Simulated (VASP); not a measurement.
Computed with PBE GGA, VASP's PBE PAW potentials (set 64) (plane waves; VASP).

VASP ran on this input.

**KPOINTS**
```
Automatic mesh
0
G
  6 6 4
```

File POSCAR:
```
MnSb
1
    2.1063000000    -3.6482190000     0.0000000000
    2.1063000000     3.6482190000     0.0000000000
    0.0000000000     0.0000000000     5.9058000000
Mn Sb
2 2
Direct
  0.0000000000   0.0000000000   0.5000000000
  0.0000000000   0.0000000000   0.0000000000
  0.3333330000   0.6666670000   0.2500000000
  0.6666670000   0.3333330000   0.7500000000
```

### INCAR
```
# general
SYSTEM  = MnSb
PREC    = Accurate
ENCUT   = 400
LREAL   = F
LASPH   = T

# electronic loop
EDIFF   = 1E-6
NELM    = 100
ALGO    = Normal
LMAXMIX = 4

# smearing
ISMEAR  = 1
SIGMA   = 0.1

# functional
GGA     = PE

# spin
ISPIN   = 2
MAGMOM  = 2*3.6 2*0.0

# ions
ISIF    = 2

# output
LWAVE   = F
LCHARG  = F
LORBIT  = 10
```

POTCAR, in this order: Mn_pv Sb (PBE.64 set). Program: vasp_std.

The resulting files:

### OUTCAR
```
 ion  position               nearest neighbor table
   1  0.000  0.000  0.500-   3 2.85   4 2.85   4 2.85   3 2.85   4 2.85   3 2.85   2 2.95   2 2.95
  LATTYP: Found a hexagonal cell.
 ALAT       =     4.2126003326
 C/A-ratio  =     1.4019369353
 Subroutine PRICEL returns:
 Original cell was already a primitive cell.
 Subroutine GETGRP returns: Found 24 space group operations
The static configuration has the point symmetry D_3d.
 The point group associated with its full space group is D_6h.
The dynamic configuration has the point symmetry D_3d.
The overall configuration has the point symmetry D_3d.
 Subroutine INISYM returns: Found 24 space group operations
 Subroutine IBZKPT returns following result:
 Found     21 irreducible k-points:

 Following reciprocal coordinates:
            Coordinates               Weight
  0.000000  0.000000  0.000000      1.000000
  0.166667 -0.000000  0.000000      6.000000
  0.333333  0.000000  0.000000      6.000000
  0.500000 -0.000000  0.000000      3.000000
  0.166667  0.166667  0.000000      6.000000
  0.333333  0.166667  0.000000     12.000000
  0.333333  0.333333  0.000000      2.000000
  0.000000  0.000000  0.250000      2.000000
  0.166667 -0.000000  0.250000     12.000000
  0.333333  0.000000  0.250000     12.000000
  0.500000 -0.000000  0.250000      6.000000
  0.166667  0.166667  0.250000     12.000000
  0.333333  0.166667  0.250000     24.000000
  0.333333  0.333333  0.250000      4.000000
  0.000000  0.000000  0.500000      1.000000
  0.166667 -0.000000  0.500000      6.000000
  0.333333  0.000000  0.500000      6.000000
  0.500000 -0.000000  0.500000      3.000000
  0.166667  0.166667  0.500000      6.000000
  0.333333  0.166667  0.500000     12.000000
  0.333333  0.333333  0.500000      2.000000
   k-points           NKPTS =     21   k-points in BZ     NKDIM =     21   number of bands    NBANDS=     26
...
```

File OSZICAR:
```
       N       E                     dE             d eps       ncg     rms          rms(c)
DAV:   1     0.258032953299E+03    0.25803E+03   -0.16826E+04  2592   0.111E+03
DAV:   2    -0.132395628331E+02   -0.27127E+03   -0.26143E+03  2278   0.330E+02
DAV:   3    -0.277709523711E+02   -0.14531E+02   -0.14056E+02  2614   0.829E+01
DAV:   4    -0.281075515001E+02   -0.33660E+00   -0.33551E+00  2442   0.118E+01
DAV:   5    -0.281139105244E+02   -0.63590E-02   -0.63571E-02  2458   0.202E+00    0.140E+01
DAV:   6    -0.296980009731E+02   -0.15841E+01   -0.34226E+01  2328   0.555E+01    0.225E+01
DAV:   7    -0.260404445979E+02    0.36576E+01   -0.14081E+01  2272   0.396E+01    0.622E+00
DAV:   8    -0.261980479555E+02   -0.15760E+00   -0.79294E-01  2296   0.485E+00    0.285E+00
DAV:   9    -0.261870804074E+02    0.10968E-01   -0.20115E-01  2326   0.360E+00    0.142E+00
DAV:  10    -0.261925929839E+02   -0.55126E-02   -0.18367E-02  2318   0.904E-01    0.893E-01
DAV:  11    -0.261946941069E+02   -0.21011E-02   -0.32294E-03  2466   0.486E-01    0.445E-01
DAV:  12    -0.261954541921E+02   -0.76009E-03   -0.22485E-03  2428   0.396E-01    0.134E-01
DAV:  13    -0.261954915226E+02   -0.37330E-04   -0.25681E-04  2324   0.107E-01    0.962E-02
DAV:  14    -0.261955203604E+02   -0.28838E-04   -0.92317E-05  2324   0.749E-02    0.370E-02
DAV:  15    -0.261955222620E+02   -0.19017E-05   -0.56673E-06  2234   0.157E-02    0.149E-02
DAV:  16    -0.261955212420E+02    0.10201E-05   -0.80286E-07  1192   0.629E-03    0.384E-03
DAV:  17    -0.261955212461E+02   -0.41064E-08   -0.17810E-07  1122   0.342E-03
   1 F= -.26195521E+02 E0= -.26194967E+02  d E =-.166137E-02  mag=     6.8348
```

### OUTCAR
```
------------------------ aborting loop because EDIFF is reached ----------------------------------------
  FORCE on cell =-STRESS in cart. coord.  units (eV):
  Direction    XX          YY          ZZ          XY          YZ          ZX
  --------------------------------------------------------------------------------------
  Total       -3.2724281     -3.2724288     -3.9392847      0.0000000     -0.0000000      0.0000000
  in kB      -57.7658060    -57.7658182    -69.5373437      0.0000000     -0.0000000      0.0000000
  external PRESSURE =     -61.6896560 kB  Pullay stress =       0.0000000 kB
  volume of cell :       90.76
      direct lattice vectors                 reciprocal lattice vectors
     2.106300000 -3.648219000  0.000000000     0.237383089 -0.137053176  0.000000000
     2.106300000  3.648219000  0.000000000     0.237383089  0.137053176  0.000000000
     0.000000000  0.000000000  5.905800000     0.000000000  0.000000000  0.169325070
 POSITION                                       TOTAL-FORCE (eV/Angst)
 -----------------------------------------------------------------------------------
      0.00000      0.00000      2.95290         0.000000     -0.000000     -0.000000
      0.00000      0.00000      0.00000        -0.000000     -0.000000     -0.000000
      2.10630      1.21608      1.47645        -0.000000      0.000000     -0.000000
      2.10630     -1.21608      4.42935         0.000000     -0.000000      0.000000
 -----------------------------------------------------------------------------------
    total drift:                                0.000000      0.000000      0.000000
  FREE ENERGIE OF THE ION-ELECTRON SYSTEM (eV)
  ---------------------------------------------------
  free  energy   TOTEN  =       -26.1955212461 eV

  energy  without entropy=      -26.1938598734  energy(sigma->0) =      -26.19496746

 total charge

# of ion       s       p       d       tot
------------------------------------------
    1        0.263   6.189   5.010  11.461
    2        0.263   6.189   5.010  11.461
    3        1.149   1.239   0.035   2.423
    4        1.149   1.239   0.035   2.423
--------------------------------------------------
tot          2.825  14.856  10.089  27.769

 magnetization (x)

# of ion       s       p       d       tot
------------------------------------------
    1        0.038   0.023   3.440   3.501
    2        0.038   0.023   3.440   3.501
    3        0.015  -0.164   0.005  -0.145
    4        0.015  -0.164   0.005  -0.145
--------------------------------------------------
tot          0.105  -0.282   6.889   6.712
```
(Selected blocks of OUTCAR.)

The moments were started parallel, and other spin orders were not tried in this run.

The compound is MnSb in the NiAs type structure. The cell was not relaxed at this level.
